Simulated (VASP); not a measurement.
# MnPd2 in VASP: single point with PBE

Aim: the single point of MnPd2 with PBE.

Program: VASP 6.6.1. These are calculated values, not measurements. Logs are shortened: lines on timing, memory, paths and dates and some standing lists are left out, and cuts for length are marked.

### Step 1. The cell of the first run

The cell holds a slab with vacuum, 3 atoms: a = 2.753 Å, b = 2.753 Å, c = 18.364 Å, α = 90.00°, β = 90.00°, γ = 120.00°.

### Step 2. Single point, PBE, collinear spin, ferromagnetic start

The input, INCAR:

```
SYSTEM = MnPd2
PREC     = Accurate       ! precision mode
ENCUT    = 520            ! plane-wave cutoff, eV
EDIFF    = 1E-7           ! SCF threshold, eV
ISMEAR   = -1             ! smearing method
SIGMA    = 0.1            ! smearing width, eV
LREAL    = .False.        ! projectors in reciprocal space
LASPH    = .True.         ! aspherical terms in the spheres
NELM     = 150            ! most SCF steps
ALGO     = Normal         ! electronic algorithm
ISIF     = 2              ! what is computed and relaxed
LWAVE    = .False.        ! write WAVECAR
LCHARG   = .False.        ! write CHGCAR
ISPIN    = 2              ! spin polarisation
MAGMOM   = 0 0 3.5        ! initial moments
LORBIT   = 11             ! projections on sites
LMAXMIX  = 4              ! l up to which the mixer works
GGA      = PE             ! functional
NBANDS   = 28             ! bands
```

The input, KPOINTS:

```
Automatic mesh
0
Gamma
  14 14 1
  0 0 0
```

The input, POSCAR:

```
MnPd2
1.0
    2.7527669100     -0.0000002900      0.0000000000
   -1.3763832100      2.3839662200      0.0000000000
    0.0000000000      0.0000000000     18.3636200000
Pd Mn
2 1
Direct
    0.0000000000      0.0000000000      0.3764951200
    0.6666666700      0.3333333300      0.5052748300
    0.3333333300      0.6666666700      0.6218140600
```

Potentials or basis: VASP PAW PBE potentials, release 64 (Pd, Mn_pv).

Started as:

```
cat potpaw_PBE.64/Pd/POTCAR potpaw_PBE.64/Mn_pv/POTCAR > POTCAR
mpirun -np 1 vasp_std > vasp.out
```

OUTCAR:

```text
SYSTEM = MnPd2
   PREC = Accurate
   ENCUT = 520
   EDIFF = 1E-7
   ISMEAR = -1
   LREAL = .False.
   LASPH = .True.
   NELM = 150
   ISIF = 2
   ISPIN = 2
   LORBIT = 11
   GGA = PE

 ion  position               nearest neighbor table
   1  0.000  0.000  0.376-   2 2.85   2 2.85   2 2.85
   2  0.667  0.333  0.505-   3 2.67   3 2.67   3 2.67   1 2.85   1 2.85   1 2.85
   3  0.333  0.667  0.622-   2 2.67   2 2.67   2 2.67

  LATTYP: Found a hexagonal cell.
 ALAT       =     2.7527669100
 C/A-ratio  =     6.6709680116

  Lattice vectors:

 A1 = (   2.7527669100,  -0.0000002900,   0.0000000000)
 A2 = (  -1.3763832100,   2.3839662200,   0.0000000000)
 A3 = (   0.0000000000,   0.0000000000,  18.3636200000)

Analysis of symmetry for initial positions (statically):
=====================================================================
 Subroutine PRICEL returns:
 Original cell was already a primitive cell.

 Routine SETGRP: Setting up the symmetry group for a
 hexagonal supercell.

 Subroutine GETGRP returns: Found  6 space group operations
 (whereof  6 operations were pure point group operations)
 out of a pool of 24 trial point group operations.

The static configuration has the point symmetry C_3v.

Analysis of symmetry for dynamics (positions and initial velocities):
=====================================================================
 Subroutine PRICEL returns:
 Original cell was already a primitive cell.

 Routine SETGRP: Setting up the symmetry group for a
 hexagonal supercell.

 Subroutine GETGRP returns: Found  6 space group operations
 (whereof  6 operations were pure point group operations)
 out of a pool of 24 trial point group operations.

The dynamic configuration has the point symmetry C_3v.

Analysis of structural, dynamic, and magnetic symmetry:
=====================================================================
 Subroutine PRICEL returns:
 Original cell was already a primitive cell.

 Routine SETGRP: Setting up the symmetry group for a
 hexagonal supercell.

 Subroutine GETGRP returns: Found  6 space group operations
 (whereof  6 operations were pure point group operations)
 out of a pool of 24 trial point group operations.

The overall configuration has the point symmetry C_3v.

 Subroutine INISYM returns: Found  6 space group operations
 (whereof  6 operations are pure point group operations),
[... 116 lines left out ...]
     AMIX     =   0.40;   BMIX     =  1.00
     AMIX_MAG =   1.60;   BMIX_MAG =  1.00
  volume/ion in A,a.u.               =      40.17       271.08
  Fermi-wavevector in a.u.,A,eV,Ry     =   1.063090  2.008950 15.376777  1.130161
  Thomas-Fermi vector in A             =   2.198563
   LORBIT       =     11    0 simple, 1 ext, 2 COOP (PROOUT), +10 PAW based schemes
   GGA     = PE    functional components
   LHFCALC =     F    Hartree Fock is set to
   AEXX    =    0.0000 exact exchange contribution
   IVDW    =     0    specifies the selected vdW correction
   LEPSILON=     F    determine dielectric tensor
   LRPA    =     F    only Hartree local field effects (RPA)
 spin polarized calculation
  energy-cutoff  :      520.00
  volume of cell :      120.51
 maximum number of plane-waves:      3269
   NGX = 11   NGY = 11   NGZ = 69

 number of electron      32.9999992 magnetization       4.2524330

 Free energy of the ion-electron system (eV)
  ---------------------------------------------------
  ext. energy  EPLUGINS =         0.00000000
  ---------------------------------------------------
  free energy    TOTEN  =       -18.10503015 eV

  energy without entropy =      -17.98684032  energy(sigma->0) =      -18.04593523

 E-fermi :   0.3495     XC(G=0):  -5.6821

 val. band max:        0.3366987572   @ k =   0.3571   0.2143   0.0000
 cond. band min:       0.3643370762   @ k =   0.2143   0.1429   0.0000
 fundamental gap:      0.0276383190
 Fermi energy:         0.3494921364

 spin component 1

 k-point     1 :       0.0000    0.0000    0.0000
  band No.  band energies     occupation
      1     -49.3552      1.00000
      2     -49.1334      1.00000
      3     -49.1334      1.00000
      4      -6.5207      1.00000
      5      -5.0085      1.00000
      6      -4.5911      1.00000
[... 733 lines left out ...]
     27      10.6794      0.00000
     28      11.4414      0.00000
 Fermi energy:         0.3494921364

 spin component 2

 k-point     1 :       0.0000    0.0000    0.0000
  band No.  band energies     occupation
      1     -45.2774      1.00000
      2     -45.1971      1.00000
      3     -45.1971      1.00000
      4      -6.1594      1.00000
      5      -4.5543      1.00000
      6      -4.3104      1.00000
[... 733 lines left out ...]
     27      11.2725      0.00000
     28      11.8217      0.00000

------------------------ aborting loop because EDIFF is reached ----------------------------------------

  FORCE on cell =-STRESS in cart. coord.  units (eV):
  Direction    XX          YY          ZZ          XY          YZ          ZX
  --------------------------------------------------------------------------------------
  -------------------------------------------------------------------------------------
  Total        0.0758728      0.0758728     -0.0684872     -0.0000000      0.0000000      0.0000000
  in kB        1.0087156      1.0087156     -0.9105253     -0.0000000      0.0000000      0.0000000
  external PRESSURE =       0.3689686 kB  Pullay stress =       0.0000000 kB

 VOLUME and BASIS-vectors are now :
 -----------------------------------------------------------------------------
  energy-cutoff  :      520.00
  volume of cell :      120.51
      direct lattice vectors                 reciprocal lattice vectors
     2.752766910 -0.000000290  0.000000000     0.363270881  0.209734491  0.000000000
    -1.376383210  2.383966220  0.000000000     0.000000044  0.419469056  0.000000000
     0.000000000  0.000000000 18.363620000     0.000000000  0.000000000  0.054455494

 POSITION                                       TOTAL-FORCE (eV/Angst)
 -----------------------------------------------------------------------------------
      0.00000      0.00000      6.91381         0.000000      0.000000      0.019346
      1.37638      0.79466      9.27867         0.000000      0.000000     -0.019358
      0.00000      1.58931     11.41876        -0.000000     -0.000000      0.000011
 -----------------------------------------------------------------------------------
    total drift:                                0.000008     -0.000005      0.000325

  FREE ENERGIE OF THE ION-ELECTRON SYSTEM (eV)
  ---------------------------------------------------
  free  energy   TOTEN  =       -18.1050301525 eV

  energy  without entropy=      -17.9868403155  energy(sigma->0) =      -18.04593523

 total charge

# of ion       s       p       d       tot
------------------------------------------
    1        0.458   0.321   8.503   9.282
    2        0.499   0.476   8.496   9.471
    3        0.339   6.191   4.972  11.502
--------------------------------------------------
tot          1.296   6.987  21.972  30.255

 magnetization (x)

# of ion       s       p       d       tot
------------------------------------------
    1       -0.005  -0.002  -0.000  -0.007
    2       -0.019  -0.010   0.251   0.223
    3        0.012   0.034   3.712   3.758
--------------------------------------------------
tot         -0.012   0.022   3.963   3.973
```

OSZICAR:

```text
N       E                     dE             d eps       ncg     rms          rms(c)
DAV:   1     0.219274617858E+03    0.21927E+03   -0.17036E+04  3072   0.105E+03
DAV:   2    -0.126958399821E+02   -0.23197E+03   -0.21652E+03  2784   0.272E+02
DAV:   3    -0.200431700296E+02   -0.73473E+01   -0.72551E+01  3072   0.579E+01
[... 30 lines left out ...]
DAV:  34    -0.181050288299E+02   -0.52293E-06   -0.24639E-08  2216   0.105E-03    0.408E-04
DAV:  35    -0.181050296043E+02   -0.77444E-06   -0.16186E-08  2180   0.739E-04    0.955E-05
DAV:  36    -0.181050300042E+02   -0.39985E-06   -0.44672E-09  2084   0.266E-04    0.809E-05
DAV:  37    -0.181050301276E+02   -0.12347E-06   -0.18307E-09  2088   0.126E-04    0.846E-05
DAV:  38    -0.181050301525E+02   -0.24855E-07   -0.66102E-10  2152   0.941E-05
   1 F= -.18105030E+02 E0= -.18045935E+02  d E =-.118190E+00  mag=     4.2524
```

It took 6.2 min on 1 thread of AMD EPYC 9R45 (Zen 5), shared host; peak memory 0.32 GiB.

What came out:

```yaml
Free_energy: -18.1050 eV
Largest_force: 0.019 eV/Å
Net_moment: 4.25 μB per cell
Site_moments: Pd -0.01, +0.22; Mn +3.76 μB
Valence_electrons_inside_the_program's_atomic_spheres: Pd 9.28, 9.47; Mn 11.50
```

Forces on the atoms (eV/Å):
```
Pd   0.000  0.000  0.019
Pd   0.000  0.000 -0.019
Mn   0.000  0.000  0.000
```
